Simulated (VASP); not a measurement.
An input for the unnamed code (written as the equivalent of a VASP run, and not itself run):

Unnamed-code input:
```yaml
crystal:
  lattice:
    - [0.0000000, 2.1740665, 2.2413057]
    - [2.2413057, 0.0000000, 2.2413057]
    - [2.2413057, 2.1740665, 0.0000000]
  atoms:
    - { symbol: Nb, position: [0.0000000, 0.0000000, 0.0000000] }
    - { symbol: C, position: [0.5000000, 0.5000000, 0.5000000] }
kpoints:
  mp_grid: { grid: [14, 14, 14] }
hamiltonian:
  xc: pbe
  pseudopotentials: { kind: paw }
scf:
  occupations: { method: methfessel_paxton, width: 0.1 }
  max_iter: 100
output: { forces: true, stress: true, eigenvalues: true }
```

### Question
Translate this input to VASP (INCAR, KPOINTS, POSCAR, choice of POTCAR).

### Answer
Several could match; the one computed here: 
File KPOINTS:
```
Automatic mesh
0
Gamma
14 14 14
0 0 0
```

**INCAR**
```
ALGO=Normal
EDIFF=1E-7
ENCUT=600
GGA=PE
ISIF=2
ISMEAR=1
LASPH=.True.
LCHARG=.False.
LMAXMIX=4
LREAL=.False.
LWAVE=.False.
NELM=100
PREC=Accurate
SIGMA=0.1
SYSTEM=NbC
```

**POSCAR**
```
NbC
1
    0.0000000000     2.1740665300     2.2413057010
    2.2413057010     0.0000000000     2.2413057010
    2.2413057010     2.1740665300     0.0000000000
Nb C
1 1
Direct
  0.0000000000   0.0000000000   0.0000000000
  0.5000000000   0.5000000000   0.5000000000
```

POTCAR, in this order: Nb_sv C (PBE.64 set). Program: vasp_std.

What does not carry over: each code has its own PAW files, so the cut-off isn't converted (ENCUT is set for VASP's; basis.ecutwfc is left out, and the unnamed code then takes the one that its files recommend); the unnamed code stops its SCF on the density residual and VASP on the energy change (EDIFF).

The compound is NbC in the rock salt structure. This cell was strained or had an atom moved on purpose.
